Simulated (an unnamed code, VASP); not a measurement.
# HfO2: VASP beside the unnamed code, part 2 of 2

One calculation is typed for both programs; each brings its own data sets. How far apart do they land? The cell is taken from a series of runs on this material, whose earlier steps may have relaxed, scaled, displaced or heated it; both programs get it as it stands.

VASP 6.6.1 and the unnamed code.

So far: Set-up; VASP: zone-centre phonons, PBE.

### Step 3. The unnamed code: zone-centre phonons, PBE

Level of this step: the unnamed code beside VASP: Kohn-Sham DFT, plane waves, PBE (unnamed code).

The unnamed code runs on its PAW soft_1 files.

The same cell, functional and mesh now go to the unnamed code, which takes its cutoff from its data sets.

The input, input.yaml:

```yaml
crystal:
  lattice:
    - [3.274052343, 0.0, 0.0]
    - [-1.6370261715, 2.8354125023, 0.0]
    - [0.0, 0.0, 28.7]
  atoms:
    - { symbol: Hf, position: [0.3333333333, 0.6666666667, 0.3484320557] }
    - { symbol: O, position: [0.6666666667, 0.3333333333, 0.3884323138] }
    - { symbol: O, position: [0.6666666667, 0.3333333333, 0.3084317976] }
  periodic: [true, true, false]
kpoints:
  mp_grid: { grid: [12, 12, 1] }
hamiltonian:
  xc: pbe
  pseudopotentials: { kind: paw, paw: { folder: soft_1 } }
scf:
  occupations: { method: fixed }
output:
  eigenvalues: true
phonons:
  method: dfpt
```

On the command line:

```bash
> dft run input.yaml --threads 4 --pin off --max-ram 16384MiB --backend cpu --events-out ev --progress --plain --runs-dir out
```

Numbers of over 12 decimals in the logs are rounded to 6 here.

The program printed:

```text
Warning: crystal.symmetry: narrowed to the stabiliser of the run's FFT grids — unitary ops 12 → 6. A phonons.method: dfpt run fills in the rows of the dynamical matrix that it does not solve by its symmetry operations, which is exact only for operations that map its FFT grids onto themselves: filled in by any other, the frequencies could depend on the order in which like atoms are typed, or, by more than the grids' own error, on where the crystal sits among the grids' points. Excluded: 6 operations. The run can therefore solve more perturbations, solve them on more k-points, or both, and cost more. [rest of the remark cut]
Engine: dft, aarch64-unknown-linux-gnu
Pseudopotentials: kind: paw
Pseudopotential: Hf, paw, valence charge 26, recommended cutoff 420 eV (normal), soft_1/Hf.paw
Pseudopotential: O, paw, valence charge 6, recommended cutoff 420 eV (normal), soft_1/O.paw
Functional definition: PBE
  parameter kappa = 0.804
  parameter beta = 0.066725
  exchange = pbe_x(kappa = kappa, mu = beta*pi^2/3)
  correlation = pbe_c(beta = beta)
Crystal: 3 atoms, lattice volume = 266.430 Å³
Basis set: ecut = 420 eV, 5303 PW (Γ), exchange–correlation on 48×48×384 points (8 copies of the dense FFT grid, shifted against one another)
Bands: 23, of which v1, the nominal top of the filled ones, is band 19 counted from 1 (18 counted from 0)
Symmetry: 12 space group operations
k-points: 43 of 144 (irreducible under 2 space group operations, time reversal used)
Non-local potential: Hf, projectors of the file, l = 0: 3, l = 1: 2, l = 2: 2, l = 3: 3
Non-local potential: O, projectors of the file, l = 0: 2, l = 1: 2, l = 2: 1
PAW form: soft (Blöchl's): semilocal exchange-correlation on the pseudo side does not see the compensation charge
PAW one-centre angular grid: Hf, 590 points (default); XC on 64 Gauss nodes
PAW one-centre angular grid: O, 110 points (default); XC on 64 Gauss nodes
Initial density: superposition of atomic densities (neutral atoms: chi_scale 0, normalization atom)
Initial wavefunctions: pseudopotential atomic-orbital guess
Functional: x = pbe(κ = 0.804, μ = 0.219515), c = pbe(β = 0.066725)
SCF iter   1: F=—  HF=-16864.424777 eV  |F-HF|=—  |Δ(HF+E_count)|=         —  Δρ=7.37e-2  dr2=1.76e1  ethr=3.10e-3  ⟨swp⟩=6.3  Hψ=5004  notcnv=0  defer=69
preconditioner: auto → Resta (q_TF=auto, 1.972 Å⁻¹)  ε∞=1.6  [insulator: Δε(μ)=5.340 eV  Ē_g=17.358 eV  n_scr=18 (ndim 8)  ℏωp=13.6 eV  f_vac=0.807  ε∞_Penn≈1.6  vacuum switching on, ρ_ref=2.2e-2 e/Å³]
SCF iter   2: F=—  HF=-16861.587732 eV  |F-HF|=—  |Δ(HF+E_count)|=    2.84e0  Δρ=6.33e-2  dr2=8.29e0  ethr=3.10e-3  ⟨swp⟩=5.3  Hψ=3732  notcnv=0  defer=80
SCF iter   3: F=—  HF=-16860.000416 eV  |F-HF|=—  |Δ(HF+E_count)|=    1.59e0  Δρ=1.26e-2  dr2=4.36e-1  ethr=3.10e-3  ⟨swp⟩=4.4  Hψ=2965  notcnv=0  defer=73
SCF iter   4: F=—  HF=-16859.988070 eV  |F-HF|=—  |Δ(HF+E_count)|=   1.23e-2  Δρ=7.33e-3  dr2=2.42e-1  ethr=1.15e-3  ⟨swp⟩=4.2  Hψ=2732  notcnv=0  defer=86
SCF iter   5: F=—  HF=-16859.931298 eV  |F-HF|=—  |Δ(HF+E_count)|=   5.68e-2  Δρ=3.59e-3  dr2=6.16e-2  ethr=6.36e-4  ⟨swp⟩=3.2  Hψ=2013  notcnv=0  defer=85
SCF iter   6: F=—  HF=-16859.915676 eV  |F-HF|=—  |Δ(HF+E_count)|=   1.56e-2  Δρ=7.97e-4  dr2=2.76e-3  ethr=1.62e-4  ⟨swp⟩=3.2  Hψ=1888  notcnv=0  defer=86
SCF iter   7: F=—  HF=-16859.915337 eV  |F-HF|=—  |Δ(HF+E_count)|=   3.39e-4  Δρ=2.51e-4  dr2=9.71e-5  ethr=7.27e-6  ⟨swp⟩=3.4  Hψ=2521  notcnv=0  defer=86
SCF iter   8: F=—  HF=-16859.915562 eV  |F-HF|=—  |Δ(HF+E_count)|=   2.25e-4  Δρ=4.33e-4  dr2=9.06e-4  ethr=2.55e-7  ⟨swp⟩=3.8  Hψ=2639  notcnv=0  defer=86
SCF iter   9: F=—  HF=-16859.915331 eV  |F-HF|=—  |Δ(HF+E_count)|=   2.31e-4  Δρ=7.06e-5  dr2=1.88e-5  ethr=2.55e-7  ⟨swp⟩=3.0  Hψ=2269  notcnv=0  defer=86
SCF iter  10: F=—  HF=-16859.915328 eV  |F-HF|=—  |Δ(HF+E_count)|=   3.58e-6  Δρ=9.83e-6  dr2=2.11e-7  ethr=4.96e-8  ⟨swp⟩=3.6  Hψ=2056  notcnv=0  defer=84
SCF iter  11: F=—  HF=-16859.915326 eV  |F-HF|=—  |Δ(HF+E_count)|=   2.26e-6  Δρ=5.09e-7  dr2=6.08e-10  ethr=5.56e-10  ⟨swp⟩=3.8  Hψ=2527  notcnv=0  defer=79
SCF iter  12: F=—  HF=-16859.915326 eV  |F-HF|=—  |Δ(HF+E_count)|=   1.02e-7  Δρ=3.02e-7  dr2=1.57e-10  ethr=1.00e-12  ⟨swp⟩=19.2  Hψ=17321  notcnv=2
SCF iter  13: F=-16859.915326 eV  HF=-16859.915326 eV  |F-HF|=1.09e-10  |Δ(HF+E_count)|=   2.79e-9  Δρ=8.86e-8  dr2=1.63e-11  ethr=1.00e-12  ⟨swp⟩=11.0  Hψ=10715  notcnv=2
SCF 1 converged in 13 iterations: F = -16859.915326 eV  dr2 = 1.63e-11
  Residual-converged pass: ⟨swp⟩=8.1  Hψ=1989  notcnv=2  max |occ|·‖R‖ = 5.6e-4 eV (tolerance 1.0e-8 eV)  dr2=1.63e-11  dr2_onsite=2.74e-12  max |Δocc| = 0.0e0
  greatest PAW one-centre occupation: 0.999 electrons in one spin orbital (limit 2), on the Hf atom at site 0 (counted from 0), in its partial waves of l = 0
DFPT response loops at Γ: preconditioner auto → none (the input reference at scf.mixing.eps_inf says where Resta's filter doesn't serve); β = 0.50; Broyden in place of MSR1
SCF converged after 13 iterations
Free energy (F): -16859.915326 eV
Harris-Foulkes:  -16859.915326 eV  (|F-HF|=1.09e-10)
Internal energy: -16859.915326 eV  (E = F + TS)
E sigma→0 (E₀):  -16859.915326 eV
Fermi energy:    -7.670404 eV
--- Per-component energies (eV) ---
  E_band       = -860.505034
  E_kinetic    = 733.947558
  E_local      = -95452.795486  (includes V_loc(G=0)·N_el)
  E_nonlocal   = 166.018877
  E_hartree    = 47134.777164
  E_xc         = -406.857623
  E_vxc        = -433.644697  (∫ρ·V_xc dr)
  E_paw        = -8021.617718  (= ΣΔE_a)
  E_vpaw       = -143.587703  (= ΣTr[D̂ρ^β])
  E_aug_tail   = 0.001715  (compensation charges beyond the density's cutoff)
  E_ewald      = 38986.610187
  E_smearing   = -0.000000  (= −TS)
  E_closure    = -0.000000  (closes the sum)
  Σ components = -16859.915326   (vs F -16859.915326, Δ=0.00e0)
--- Band table (eV; the first three rows and the last of 43) ---
  k-point 0: bands = [... 15 lower, -11.0206, -9.6403, -9.6403, -7.8156, -4.8021, -3.2589, -2.1925, -2.1925]
  k-point 1: bands = [... 15 lower, -10.9353, -9.7161, -9.7099, -7.7784, -4.5350, -3.5086, -2.2258, -2.1759]
  k-point 2: bands = [... 15 lower, -10.7006, -9.9125, -9.8884, -7.7136, -4.6217, -3.1304, -2.5199, -2.1155]
  k-point 42: bands = [... 15 lower, -10.8111, -10.0658, -9.6024, -7.7405, -5.9781, -3.0454, -1.9461, -0.9294]
--- Phonons (Γ-DFPT): 6 representative perturbations + reference, on 43 of 144 k-points (Σ response iterations 25) ---
  ASR residual: 1.513e-4 → 0.000e0 eV/Å²; symmetrization residual: 2.097e-5 eV/Å²
  The last average, over the group as it would stand without the narrowing to the FFT grids, took up to 2.800e-6 eV/Å² of the zone centre's force constants
  ASR residual per site (eV/Å²): 7.64e-5 8.97e-5 1.51e-4
  Γ frequencies (cm⁻¹): -294.83 -294.83 0.00 0.00 0.00 285.42 285.42 475.33 673.09
  non-analytic LO–TO correction: not included (Born effective charges unavailable; polar crystals: no LO–TO splitting at Γ)
```

Elapsed: 49 s, on 4 threads of Arm Neoverse V2, shared host; peak memory 1.2 GiB.

The column dr2 measures how far the density is from self-consistency, as an energy; F and HF (Harris–Foulkes) agree once it is small.

### Step 4. Differences

Known differences besides the potentials themselves: fixed occupations in the unnamed code, narrow Gaussian smearing in VASP; the unnamed code cuts the interaction across the vacuum, VASP repeats the sheet without a dipole correction; the data sets hold 38 valence electrons in the unnamed code (on its PAW soft_1 files) and 22 in VASP; the cutoff is 420 eV in the unnamed code and 600 eV in VASP. Total energies have different zeros and are not compared.

The two programs side by side:

| quantity | unnamed code | VASP | difference |
| --- | --- | --- | --- |
| optical mode 1 to 2 (imaginary, printed as negative) (cm⁻¹) | -294.8 | -302.1 | +7.3 |
| optical mode 3 to 4 (cm⁻¹) | 285.4 | 277.2 | +2.95 % |
| optical mode 5 (cm⁻¹) | 475.3 | 466.5 | +1.90 % |
| optical mode 6 (cm⁻¹) | 673.1 | 670.7 | +0.35 % |

Modes are paired by rising frequency, not by their patterns, so a pair may set unlike modes beside each other; they are those without the splitting of longitudinal modes. Where the cell holds vacuum, a pressure given here is an average over it and none of the material.

### Step 5. Results

```
r.m.s. difference of the optical zone-centre modes, each program's sorted by frequency (zone-centre phonons, PBE) : 7.4 cm⁻¹
difference in optical mode 3 to 4 (zone-centre phonons, PBE)                                                      : +2.9 %
```

**Reading.** The r.m.s. difference of the optical zone-centre modes, each program's sorted by frequency is 7.4 cm⁻¹ (zone-centre phonons, PBE). The data sets hold unlike numbers of valence electrons (38 in the unnamed code and 22 in VASP), so part of the differences may come from the potentials. Among the rows given in per cent, the largest difference of the zone-centre phonons, PBE pair is in optical mode 3 to 4, +2.9 %. How closely two codes agree says nothing of how well the functional describes the real material.

[Lines on the potential files, build, host, timing and source positions are cut from VASP's logs without a mark.]

[Logs are printed without paths, hosts, clocks, repeated set-up lines and the standing remarks that a program may print on its own settings, such as how far it seeks lower states.]

[Hosts, paths, dates, database ids (printed as entryN), source tags and the programs' standing remarks are cut or masked in the printed files.]

[VASP runs that did not converge can be left out without a line of their own.]
